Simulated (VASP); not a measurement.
OSZICAR of a VASP run on LiCl (rock salt):

File OSZICAR:
```
       N       E                     dE             d eps       ncg     rms          rms(c)
DAV:   1     0.479296831459E+02    0.47930E+02   -0.51417E+03   846   0.120E+03
DAV:   2    -0.557058289697E+01   -0.53500E+02   -0.51020E+02  1149   0.179E+02
DAV:   3    -0.725019583149E+01   -0.16796E+01   -0.16773E+01  1068   0.384E+01
DAV:   4    -0.728298368258E+01   -0.32788E-01   -0.32765E-01  1308   0.495E+00
DAV:   5    -0.728313536919E+01   -0.15169E-03   -0.15167E-03  1148   0.373E-01    0.333E+00
DAV:   6    -0.723524742993E+01    0.47888E-01   -0.89977E-02   960   0.185E+00    0.223E+00
DAV:   7    -0.723167121728E+01    0.35762E-02   -0.45838E-02  1236   0.144E+00    0.892E-01
DAV:   8    -0.723261159508E+01   -0.94038E-03   -0.52010E-03  1045   0.603E-01    0.974E-02
DAV:   9    -0.723260630451E+01    0.52906E-05   -0.15418E-04  1213   0.971E-02    0.331E-02
DAV:  10    -0.723261237526E+01   -0.60707E-05   -0.22713E-05   942   0.479E-02    0.109E-02
DAV:  11    -0.723261267307E+01   -0.29781E-06   -0.29487E-06   902   0.163E-02
   1 F= -.42266798E+01 E0= -.42266798E+01  d E =-.422668E+01
```

Q: Which electronic solver shows in the log?

A: It is blocked Davidson (ALGO = Normal, or the opening steps of other solvers). The INCAR had ALGO = Normal.

Q: Can the final energy be trusted as converged?

A: Self-consistency was reached. It stopped with EDIFF = 1E-6, NELM = 100, NSW = 40 and EDIFFG = -0.02 after 1 ionic step (PBEsol GGA, plane waves, VASP's PBE PAW potentials (set 64)).

The compound is LiCl in the rock salt structure. This run itself is a relaxation under an external pressure of 20 GPa, so F and E0 in the last line include the pV term (an enthalpy), while the DAV lines give the energy without it.
